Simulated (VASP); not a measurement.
These are PBE GGA, VASP's PBE PAW potentials (set 64) (plane waves; VASP 6.6.1) values and carry that method's errors.

The input files of a VASP run:

**POSCAR**
```
SrO
1
    0.0000000000     2.5837850000     2.5837850000
    2.5837850000     0.0000000000     2.5837850000
    2.5837850000     2.5837850000     0.0000000000
Sr O
1 1
Direct
  0.4986770000   0.4986230000   0.5050850000
  0.0013230000   0.0013770000  -0.0050850000
```

KPOINTS:
```
Automatic mesh
0
Gamma
 8 8 8
0 0 0
```

**INCAR**
```
SYSTEM=SrO
PREC=Accurate; ENCUT=400; LREAL=.FALSE.
LASPH=.TRUE.
EDIFF=1E-6; NELM=100; ALGO=Normal
LMAXMIX=4
ISMEAR=-1; SIGMA=0.01
GGA=PE
ISIF=2
LWAVE=.FALSE.; LCHARG=.FALSE.
```

POTCAR, in this order: Sr_sv O (PBE.64 set). Program: vasp_std.

Output of the run:

File OSZICAR:
```
       N       E                     dE             d eps       ncg     rms          rms(c)
DAV:   1     0.563448095136E+02    0.56345E+02   -0.69998E+03  6276   0.102E+03
DAV:   2    -0.112447818544E+02   -0.67590E+02   -0.62546E+02  8788   0.216E+02
DAV:   3    -0.141741714460E+02   -0.29294E+01   -0.29157E+01  9252   0.414E+01
DAV:   4    -0.142283963850E+02   -0.54225E-01   -0.54214E-01  8236   0.385E+00
DAV:   5    -0.142287549880E+02   -0.35860E-03   -0.35860E-03  8276   0.318E-01    0.165E+01
DAV:   6    -0.121757780538E+02    0.20530E+01   -0.10041E+01  7400   0.234E+01    0.196E+01
DAV:   7    -0.120737344987E+02    0.10204E+00   -0.56084E-01  8000   0.640E+00    0.112E+01
DAV:   8    -0.120634031555E+02    0.10331E-01   -0.13091E-01  6740   0.395E+00    0.780E-01
DAV:   9    -0.120639857797E+02   -0.58262E-03   -0.13169E-02  8988   0.939E-01    0.207E-01
DAV:  10    -0.120646945011E+02   -0.70872E-03   -0.10776E-03  6676   0.326E-01    0.478E-02
DAV:  11    -0.120648044192E+02   -0.10992E-03   -0.19155E-04  7812   0.118E-01    0.404E-02
DAV:  12    -0.120648200781E+02   -0.15659E-04   -0.26284E-05  6696   0.499E-02    0.221E-02
DAV:  13    -0.120648185059E+02    0.15722E-05   -0.35449E-06  7916   0.214E-02    0.254E-03
DAV:  14    -0.120648183196E+02    0.18636E-06   -0.39242E-07  3668   0.605E-03
   1 F= -.12064818E+02 E0= -.12064818E+02  d E =-.148448E-16
```

File OUTCAR:
```
------------------------ aborting loop because EDIFF is reached ----------------------------------------
  FORCE on cell =-STRESS in cart. coord.  units (eV):
  Direction    XX          YY          ZZ          XY          YZ          ZX
  --------------------------------------------------------------------------------------
  Total       -0.2097852     -0.2095325     -0.2138201     -0.0010692      0.0008054      0.0007935
  in kB       -9.7428553     -9.7311224     -9.9302469     -0.0496566      0.0374038      0.0368519
  external PRESSURE =      -9.8014082 kB  Pullay stress =       0.0000000 kB
  volume of cell :       34.50
      direct lattice vectors                 reciprocal lattice vectors
     0.000000000  2.583785000  2.583785000    -0.193514553  0.193514553  0.193514553
     2.583785000  0.000000000  2.583785000     0.193514553 -0.193514553  0.193514553
     2.583785000  2.583785000  0.000000000     0.193514553  0.193514553 -0.193514553
  FREE ENERGIE OF THE ION-ELECTRON SYSTEM (eV)
  ---------------------------------------------------
  free  energy   TOTEN  =       -12.0648183196 eV

  energy  without entropy=      -12.0648183196  energy(sigma->0) =      -12.06481832
```
(Selected blocks of OUTCAR.)

At this cut-off the stress carries a Pulay error, which pulls relaxed volumes low.

The structure comes from a computed database's SrO entry; how it stands against other phases isn't given here. The cell was not relaxed at this level.
